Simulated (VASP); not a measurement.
# LiNiAsO4 (Cmcm) in VASP: single point with r2SCAN

Aim: the single point of LiNiAsO4 with r2SCAN.

All numbers are computed with VASP 6.6.1; they aren't measurements. Logs are shortened: lines on timing, memory, paths and dates and some standing lists are left out, and cuts for length are marked.

### Step 1. The cell of the first run

It takes space group Cmcm (No. 63, orthorhombic). The conventional cell has a = 5.461 Å, b = 8.283 Å, c = 6.241 Å, α = 90.00°, β = 90.00°, γ = 90.00°. Within 2.7 Å of Li (site symmetry m2m) lie 4 O at 1.95 to 2.13 Å and 1 As at 2.69 Å. Within 2.1 Å of O (site symmetry m) lie 1 As at 1.55 Å and 1 Li at 1.95 Å and 1 Ni at 2.06 Å. O (site symmetry m) has 1 As at 1.57 Å and 1 Li at 2.13 Å and 2 Ni at 2.18 Å within 2.2 Å. Within 2.1 Å of As (site symmetry m2m) lie 4 O at 1.55 to 1.57 Å. Within 2.7 Å of Ni (site symmetry 2/m) lie 6 O at 2.06 to 2.18 Å.

### Step 2. Single point, r2SCAN

Contents of POSCAR:

```
LiNiAsO4
1.0
    2.7302584900      4.1413512800      0.0000000000
    2.7302584900     -4.1413512800      0.0000000000
    0.0000000000      0.0000000000     -6.2412757200
Li O As Ni
2 8 2 2
Direct
    0.6750000000      0.3250000000      0.7500000000
    0.3250000000      0.6750000000      0.2500000000
    0.2460000000      0.7540000000      0.9560000000
    0.7540000000      0.2460000000      0.4560000000
    0.7540000000      0.2460000000      0.0440000000
    0.2460000000      0.7540000000      0.5440000000
    0.6930000000      0.7610000000      0.7500000000
    0.3070000000      0.2390000000      0.2500000000
    0.7610000000      0.6930000000      0.2500000000
    0.2390000000      0.3070000000      0.7500000000
    0.3504000000      0.6496000000      0.7500000000
    0.6496000000      0.3504000000      0.2500000000
    0.0000000000      0.0000000000      0.0000000000
    0.0000000000      0.0000000000      0.5000000000
```

Contents of INCAR.step1:

```
SYSTEM = LiNiAsO4
PREC = Accurate
ENCUT = 520
ISMEAR = 1
SIGMA = 0.0224
LREAL = .False.
LASPH = .True.
NELM = 60
NBANDS = 55
GGA = PE
ALGO = Normal
EDIFF = 1E-4
LWAVE = .True.
LCHARG = .False.
```

Contents of INCAR.step2:

```
SYSTEM = LiNiAsO4
PREC = Accurate
ENCUT = 520
EDIFF = 1E-6
ISMEAR = 1
SIGMA = 0.0224
LREAL = .False.
LASPH = .True.
NELM = 60
ALGO = Normal
ISIF = 2
LWAVE = .False.
LCHARG = .False.
METAGGA = R2SCAN
LMIXTAU = .True.
NBANDS = 55
ISTART = 1
```

Contents of KPOINTS:

```
regular mesh
0
Gamma
  6 6 4
  0 0 0
```

Potentials or basis: VASP PAW PBE potentials, release 64 (Li_sv, O, As, Ni).

On the command line:

```
cat potpaw_PBE.64/Li_sv/POTCAR potpaw_PBE.64/O/POTCAR potpaw_PBE.64/As/POTCAR potpaw_PBE.64/Ni/POTCAR > POTCAR
cp INCAR.step1 INCAR
mpirun -np 1 vasp_std > vasp.out
cp INCAR.step2 INCAR
mpirun -np 1 vasp_std > vasp.out
```

OUTCAR:

```text
SYSTEM = LiNiAsO4
   PREC = Accurate
   ENCUT = 520
   EDIFF = 1E-6
   ISMEAR = 1
   LREAL = .False.
   LASPH = .True.
   NELM = 60
   ISIF = 2
   METAGGA = R2SCAN
   ISTART = 1

 ion  position               nearest neighbor table
   1  0.675  0.325  0.750-   4 1.95   5 1.95   7 2.13  10 2.13  11 2.69
   2  0.325  0.675  0.250-   3 1.95   6 1.95   8 2.13   9 2.13  12 2.69
   3  0.246  0.754  0.956-  11 1.55   2 1.95  13 2.06
   4  0.754  0.246  0.456-  12 1.55   1 1.95  14 2.06
   5  0.754  0.246  0.044-  12 1.55   1 1.95  13 2.06
   6  0.246  0.754  0.544-  11 1.55   2 1.95  14 2.06
   7  0.693  0.761  0.750-  11 1.57   1 2.13  13 2.18  14 2.18
   8  0.307  0.239  0.250-  12 1.57   2 2.13  13 2.18  14 2.18
   9  0.761  0.693  0.250-  12 1.57   2 2.13  13 2.18  14 2.18
  10  0.239  0.307  0.750-  11 1.57   1 2.13  13 2.18  14 2.18
  11  0.350  0.650  0.750-   3 1.55   6 1.55   7 1.57  10 1.57   1 2.69
  12  0.650  0.350  0.250-   4 1.55   5 1.55   8 1.57   9 1.57   2 2.69
  13  0.000  0.000  0.000-   3 2.06   5 2.06   7 2.18   8 2.18   9 2.18  10 2.18
  14  0.000  0.000  0.500-   4 2.06   6 2.06   7 2.18   8 2.18   9 2.18  10 2.18

  LATTYP: Found a base centered orthorhombic cell.
 ALAT       =     5.4605169800
 B/A-ratio  =     1.5168348694
 C/A-ratio  =     1.1429825679

  Lattice vectors:

 A1 = (   2.7302584900,   4.1413512800,   0.0000000000)
 A2 = (   2.7302584900,  -4.1413512800,   0.0000000000)
 A3 = (   0.0000000000,   0.0000000000,  -6.2412757200)

Analysis of symmetry for initial positions (statically):
=====================================================================
 Subroutine PRICEL returns:
 Original cell was already a primitive cell.

 Routine SETGRP: Setting up the symmetry group for a
 base centered orthorhombic supercell.

 Subroutine GETGRP returns: Found  8 space group operations
 (whereof  4 operations were pure point group operations)
 out of a pool of  8 trial point group operations.

The static configuration has the point symmetry C_2h.
 The point group associated with its full space group is D_2h.

Analysis of symmetry for dynamics (positions and initial velocities):
=====================================================================
 Subroutine PRICEL returns:
 Original cell was already a primitive cell.

 Routine SETGRP: Setting up the symmetry group for a
 base centered orthorhombic supercell.

 Subroutine GETGRP returns: Found  8 space group operations
 (whereof  4 operations were pure point group operations)
 out of a pool of  8 trial point group operations.

The dynamic configuration has the point symmetry C_2h.
 The point group associated with its full space group is D_2h.

 Subroutine INISYM returns: Found  8 space group operations
 (whereof  4 operations are pure point group operations),
 and found     1 'primitive' translations

----------------------------------------------------------------------------------------

                                     Primitive cell

  volume of cell :     141.1397

  direct lattice vectors                    reciprocal lattice vectors
     2.730258490  4.141351280  0.000000000     0.183132843  0.120733540  0.000000000
     2.730258490 -4.141351280  0.000000000     0.183132843 -0.120733540  0.000000000
     0.000000000  0.000000000 -6.241275720     0.000000000  0.000000000 -0.160223654

  length of vectors
     4.960352996  4.960352996  6.241275720     0.219349552  0.219349552  0.160223654

  position of ions in fractional coordinates (direct lattice)
     0.675000000  0.325000000  0.750000000
     0.325000000  0.675000000  0.250000000
     0.246000000  0.754000000  0.956000000
     0.754000000  0.246000000  0.456000000
     0.754000000  0.246000000  0.044000000
     0.246000000  0.754000000  0.544000000
     0.693000000  0.761000000  0.750000000
     0.307000000  0.239000000  0.250000000
     0.761000000  0.693000000  0.250000000
     0.239000000  0.307000000  0.750000000
     0.350400000  0.649600000  0.750000000
     0.649600000  0.350400000  0.250000000
     0.000000000  0.000000000  0.000000000
     0.000000000  0.000000000  0.500000000

  ion indices of the primitive-cell ions
   primitive index   ion index
                 1           1
                 2           2
                 3           3
                 4           4
                 5           5
                 6           6
                 7           7
                 8           8
                 9           9
                10          10
                11          11
                12          12
                13          13
                14          14

----------------------------------------------------------------------------------------

 KPOINTS: regular mesh

Automatic generation of k-mesh.
 Grid dimensions read from file:
 generate k-points for:    6    6    4

 Generating k-lattice:

  Cartesian coordinates                     Fractional coordinates (reciprocal lattice)
     0.030522141  0.020122257  0.000000000     0.166666667  0.000000000  0.000000000
     0.030522141 -0.020122257  0.000000000     0.000000000  0.166666667  0.000000000
     0.000000000  0.000000000 -0.040055913     0.000000000  0.000000000  0.250000000

  Length of vectors
     0.036558259  0.036558259  0.040055913

  Shift w.r.t. Gamma in fractional coordinates (k-lattice)
     0.000000000  0.000000000  0.000000000

 Subroutine IBZKPT returns following result:
 ===========================================

 Found     39 irreducible k-points:

 Following reciprocal coordinates:
            Coordinates               Weight
  0.000000  0.000000  0.000000      1.000000
  0.166667  0.000000  0.000000      4.000000
  0.333333  0.000000  0.000000      4.000000
  0.500000  0.000000  0.000000      2.000000
  0.166667  0.166667  0.000000      2.000000
  0.333333  0.166667  0.000000      4.000000
[... 16 lines left out ...]
  0.333333  0.333333  0.250000      4.000000
  0.500000  0.333333  0.250000      8.000000
 [... further k-points ...]
   k-points           NKPTS =     39   k-points in BZ     NKDIM =     39   number of bands    NBANDS=     55
   number of dos      NEDOS =    301   number of ions     NIONS =     14
   total plane-waves  NPLWV =  76800
   dimension x,y,z NGX =    40 NGY =   40 NGZ =   48
   dimension x,y,z NGXF=    80 NGYF=   80 NGZF=   96
   ions per type =               2   8   2   2
   NGX,Y,Z   is equivalent  to a cutoff of  13.41, 13.41, 12.79 a.u.
   NGXF,Y,Z  is equivalent  to a cutoff of  26.81, 26.81, 25.57 a.u.
 SYSTEM =  LiNiAsO4
   PREC   = accura    normal or accurate (medium, high low for compatibility)
   ISTART =      1    job   : 0-new  1-cont  2-samecut
   ICHARG =      0    charge: 1-file 2-atom 10-const
   ISPIN  =      1    spin polarized calculation?
   LNONCOLLINEAR =      F non collinear calculations
   LSORBIT =      F    spin-orbit coupling
   LASPH  =      T    aspherical Exc in radial PAW
   ENCUT  =  520.0 eV  38.22 Ry    6.18 a.u.   9.22  9.22 11.60*2*pi/ulx,y,z
   NELM   =     60;   NELMIN=  2; NELMDL=  0     # of ELM steps
   EDIFF  = 0.1E-05   stopping-criterion for ELM
   LREAL  =      F    real-space projection
   EDIFFG = 0.1E-04   stopping-criterion for IOM
   NSW    =      0    number of steps for IOM
   IBRION =     -1    ionic relax: 0-MD 1-quasi-New 2-CG
   NFREE  =      0    steps in history (QN), initial steepest desc. (CG)
   ISIF   =      2    stress and relaxation
   ISYM   =      2    0-nonsym 1-usesym 2-fastsym
   POTIM  = 0.5000    time-step for ionic-motion
   TEBEG  =    0.0;   TEEND  =   0.0 temperature during run
   PSTRESS=    0.0 pullay stress
   NELECT =      84.0000    total number of electrons
   NUPDOWN=      -1.0000    fix difference up-down
   EMIN   =  10.00;   EMAX   =-10.00  energy-range for DOS
   EFERMI =   0.00;   METHOD = LEGACY
   ISMEAR =     1;   SIGMA  =   0.02  broadening in eV -4-tet -1-fermi 0-gaus
   EFERMI_NEDOS =   21; number of points for ismear=-14 and -15
   IALGO  =     38    algorithm
   IMIX   =      4    mixing-type and parameters
     AMIX     =   0.40;   BMIX     =  1.00
     AMIX_MAG =   1.60;   BMIX_MAG =  1.00
  volume/ion in A,a.u.               =      10.08        68.03
  Fermi-wavevector in a.u.,A,eV,Ry     =   1.377056  2.602258 25.800491  1.896283
  Thomas-Fermi vector in A             =   2.502244
   LORBIT       =      0    0 simple, 1 ext, 2 COOP (PROOUT), +10 PAW based schemes
   METAGGA = R2SCAN    functional components
   LHFCALC =     F    Hartree Fock is set to
   AEXX    =    0.0000 exact exchange contribution
   IVDW    =     0    specifies the selected vdW correction
   LEPSILON=     F    determine dielectric tensor
   LRPA    =     F    only Hartree local field effects (RPA)
 non-spin polarized calculation
 Methfessel and Paxton  Order N= 1 SIGMA  =   0.02
  energy-cutoff  :      520.00
  volume of cell :      141.14
 maximum number of plane-waves:      3823
 NGX is ok and might be reduce to    40
   NGX = 19   NGY = 19   NGZ = 23

 number of electron      84.0000031 magnetization

 Free energy of the ion-electron system (eV)
  ---------------------------------------------------
  ext. energy  EPLUGINS =         0.00000000
  ---------------------------------------------------
  free energy    TOTEN  =      -120.55263715 eV

  energy without entropy =     -120.55237626  energy(sigma->0) =     -120.55255018

 E-fermi :   4.7264     XC(G=0): -11.3456

 val. band max:        4.7229521487   @ k =   0.5000   0.5000   0.5000
 cond. band min:       4.7339895253   @ k =  -0.1667   0.1667   0.0000
 fundamental gap:      0.0110373766
 Fermi energy:         4.7264362109

 k-point     1 :       0.0000    0.0000    0.0000
  band No.  band energies     occupation
      1     -41.7151      2.00000
      2     -41.7147      2.00000
      3     -19.4908      2.00000
      4     -19.1030      2.00000
      5     -16.2418      2.00000
      6     -16.2107      2.00000
[... 46 lines left out ...]
     53      14.2862      0.00000
     54      14.8608      0.00000

 k-point     2 :       0.1667    0.0000    0.0000
  band No.  band energies     occupation
      1     -41.7151      2.00000
      2     -41.7147      2.00000
      3     -19.4500      2.00000
      4     -19.1081      2.00000
      5     -16.2745      2.00000
      6     -16.2119      2.00000
[... 46 lines left out ...]
     53      14.1879      0.00000
     54      15.0692      0.00000

 k-point     3 :       0.3333    0.0000    0.0000
  band No.  band energies     occupation
      1     -41.7150      2.00000
      2     -41.7148      2.00000
      3     -19.3523      2.00000
      4     -19.1315      2.00000
      5     -16.4135      2.00000
      6     -16.1898      2.00000
[... 46 lines left out ...]
     53      14.3114      0.00000
     54      15.1400      0.00000
[... 1084 lines left out ...]
 k-point    23 :       0.3333    0.3333    0.2500
  band No.  band energies     occupation
      1     -41.7149      2.00000
      2     -41.7148      2.00000
      3     -19.2139      2.00000
      4     -19.1957      2.00000
      5     -16.4607      2.00000
      6     -16.2501      2.00000
[... 46 lines left out ...]
     53      14.4471      0.00000
     54      14.4662      0.00000

 k-point    24 :       0.5000    0.3333    0.2500
  band No.  band energies     occupation
      1     -41.7149      2.00000
      2     -41.7148      2.00000
      3     -19.2434      2.00000
      4     -19.1720      2.00000
      5     -16.3931      2.00000
      6     -16.2894      2.00000
[... 46 lines left out ...]
     53      14.0516      0.00000
     54      14.3132      0.00000

 [... further k-points ...]

 [bands above 54 left out]

------------------------ aborting loop because EDIFF is reached ----------------------------------------

  FORCE on cell =-STRESS in cart. coord.  units (eV):
  Direction    XX          YY          ZZ          XY          YZ          ZX
  --------------------------------------------------------------------------------------
  -------------------------------------------------------------------------------------
  Total       31.5951237     28.5195889     30.0246951      0.0000000      0.0000000      0.0000000
  in kB      358.6587592    323.7461726    340.8317053      0.0000000      0.0000000      0.0000000
  external PRESSURE =     341.0788790 kB  Pullay stress =       0.0000000 kB

 VOLUME and BASIS-vectors are now :
 -----------------------------------------------------------------------------
  energy-cutoff  :      520.00
  volume of cell :      141.14
      direct lattice vectors                 reciprocal lattice vectors
     2.730258490  4.141351280  0.000000000     0.183132843  0.120733540  0.000000000
     2.730258490 -4.141351280  0.000000000     0.183132843 -0.120733540  0.000000000
     0.000000000  0.000000000 -6.241275720     0.000000000  0.000000000 -0.160223654

 POSITION                                       TOTAL-FORCE (eV/Angst)
 -----------------------------------------------------------------------------------
      2.73026      1.44947     -4.68096         0.000000     -0.034263      0.000000
      2.73026     -1.44947     -1.56032         0.000000      0.034263      0.000000
      2.73026     -2.10381     -5.96666         0.000000     -5.359261     -7.030956
      2.73026      2.10381     -2.84602         0.000000      5.359261     -7.030956
      2.73026      2.10381     -0.27462         0.000000      5.359261      7.030956
      2.73026     -2.10381     -3.39525         0.000000     -5.359261      7.030956
      3.96980     -0.28161     -4.68096         7.160992      5.427528      0.000000
      1.49072      0.28161     -1.56032        -7.160992     -5.427528     -0.000000
      3.96980      0.28161     -1.56032         7.160992     -5.427528      0.000000
      1.49072     -0.28161     -4.68096        -7.160992      5.427528     -0.000000
      2.73026     -1.23909     -4.68096         0.000000     -1.233392      0.000000
      2.73026      1.23909     -1.56032         0.000000      1.233392      0.000000
      0.00000      0.00000      0.00000         0.000000      0.000000      0.000000
      0.00000      0.00000     -3.12064         0.000000      0.000000      0.000000
 -----------------------------------------------------------------------------------
    total drift:                               -0.000000      0.000000      0.000000

  FREE ENERGIE OF THE ION-ELECTRON SYSTEM (eV)
  ---------------------------------------------------
  free  energy   TOTEN  =      -120.5526371462 eV

  energy  without entropy=     -120.5523762604  energy(sigma->0) =     -120.55255018
```

Wall time 26 min (1 thread of Intel Xeon Platinum 8488C (Sapphire Rapids), shared host); peak memory 0.44 GiB.

Results:

| Quantity | Value |
| --- | --- |
| Free energy | -120.5526 eV |
| Largest force | 8.985 eV/Å |
| Band gap on the k mesh | zero (bands 42 and 43 overlap by 0.20 eV) |

Forces on the atoms (eV/Å):
```
Li   0.000 -0.034  0.000
Li   0.000  0.034  0.000
O    0.000 -5.359 -7.031
O    0.000  5.359 -7.031
O    0.000  5.359  7.031
O    0.000 -5.359  7.031
O    7.161  5.428  0.000
O   -7.161 -5.428  0.000
O    7.161 -5.428  0.000
O   -7.161  5.428  0.000
As   0.000 -1.233  0.000
As   0.000  1.233  0.000
Ni   0.000  0.000  0.000
Ni   0.000  0.000  0.000
```

Caveat: the cutoff is under 1.25 times the usual one of these potentials, so pressure, stress and relaxed cells hold a basis-set (Pulay) error; the PAW data sets were made with another functional, which shifts forces and pressure a little; the run has no spin polarisation; semilocal functionals often make such compounds metallic where correlation or magnetic order opens a gap, which also shifts bond lengths.
